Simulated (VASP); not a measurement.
Data:

```
CELL_PARAMETERS angstrom
     -2.04291     2.04291     6.69283
      2.04291    -2.04291     6.69283
      2.04291     2.04291    -6.69283
ATOMIC_POSITIONS crystal
  Ba 0.00000 0.00000 0.00000
  Zn 0.75000 0.25000 0.50000
  Zn 0.25000 0.75000 0.50000
  As 0.63537 0.63537 0.00000
  As 0.36463 0.36463 0.00000
```

The numbers are results of PBEsol GGA, VASP's PBE PAW potentials (set 64) (plane waves; VASP), not measurements. Settings: 400 eV cut-off, 12×12×12 Γ-centred mesh, tetrahedra with Blöchl corrections, potentials Ba_sv Zn As.

Unless said otherwise, spin-orbit coupling is left out, though it shifts the bands of the heavy elements here.

**Question.** Tabulate the total density of states (states/eV per cell) against energy (eV; zero at the valence-band maximum or, without a gap, the Fermi level).

**Answer.** 
```
E (eV) | DOS (states/eV)
    -9.94 |  0.00
    -9.74 |  0.00
    -9.44 |  0.00
    -9.24 |  0.00
    -9.04 |  0.00
    -8.84 |  0.00
    -8.54 |  0.00
    -8.34 |  0.00
    -8.13 |  0.00
    -7.93 |  0.00
    -7.63 | ############ 16.2
    -7.43 | ######################## 31.9
    -7.23 | ############################## 40.0
    -6.93 | # 2.00
    -6.73 |  0.00
    -6.53 |  0.00
    -6.33 |  0.00
    -6.03 |  0.00
    -5.83 |  0.00
    -5.63 |  0.01
    -5.43 | # 0.74
    -5.13 | ### 3.91
    -4.93 | #### 5.27
    -4.72 | ## 3.06
    -4.42 | # 1.48
    -4.22 | # 0.98
    -4.02 |  0.60
    -3.82 |  0.51
    -3.52 | # 1.60
    -3.32 | # 1.65
    -3.12 | # 1.57
    -2.92 | ## 2.23
    -2.62 | ## 3.19
    -2.42 | ### 3.39
    -2.22 | ## 3.07
    -2.02 | ### 3.63
    -1.72 | ## 2.79
    -1.52 | ## 2.99
    -1.32 | ## 2.60
    -1.02 | ## 2.00
    -0.81 | ## 2.11
    -0.61 | # 1.63
    -0.41 | ## 2.00
    -0.11 |  0.26
     0.09 |  0.18
     0.29 |  0.19
     0.49 |  0.44
     0.79 | # 0.86
     0.99 | # 1.21
     1.19 | # 1.71
     1.49 | ## 3.12
     1.69 | ### 3.51
     1.89 | ## 3.16
     2.09 | ##### 6.07
     2.39 | ## 3.04
     2.59 | ### 3.94
     2.79 | ### 3.81
     3.00 | ## 2.84
     3.30 | # 1.28
     3.50 |  0.63
```
Within 2 eV below the Fermi level the largest weight inside VASP's projection spheres is As p.

The structure comes from a computed database's BaZn2As2 entry (I4/mmm); how it stands against other phases isn't given here. It was relaxed first.
